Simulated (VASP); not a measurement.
Consider the following.

```
Hf
1.0
    1.42067    -2.46067     0.00000
    1.42067     2.46067     0.00000
    0.00000     0.00000     4.65779
Hf
2
Direct
  0.33333   0.66667   0.25000
  0.66667   0.33333   0.75000
```

The numbers are results of LDA (Ceperley-Alder, Perdew-Zunger), VASP's LDA PAW potentials (set 64) (plane waves; VASP), not measurements. Numerical set-up: 500 eV cut-off, 15×15×8 Γ-centred mesh, first-order Methfessel-Paxton smearing of 0.10 eV, potentials Hf_pv.

Task: The ions, cell shape and volume at an external pressure of 45.0 GPa are relaxed. What does this cell relax into?

Result: 
```
Hf
1.0
    1.41798    -2.45602     0.00000
    1.41798     2.45602     0.00000
    0.00000     0.00000     4.65947
Hf
2
Direct
  0.33333   0.66667   0.25000
  0.66667   0.33333   0.75000
```
Space group P6_3/mmc (194), at a tolerance of 0.03 Å.

Task: How do energy and volume change from the first to the last step?

Result: The energy (σ→0) changes by +15.5 meV/atom and the volume by -0.3 %, in 4 ionic steps.

| step | E(σ→0) (eV) | max force (eV/Å) | pressure (GPa) | volume (Å³) |
|---|---|---|---|---|
| 1 | -20.3290 | 0.000 | 44.19 | 32.57 |
| 2 | -20.2190 | 0.000 | 47.20 | 32.18 |
| 3 | -20.2987 | 0.000 | 45.03 | 32.46 |
| 4 | -20.2980 | 0.000 | 45.01 | 32.45 |

The compound is Hf in the hcp structure. This run relaxes it under an external pressure of 45 GPa. Symmetry was kept, so distortions that lower it aren't found.
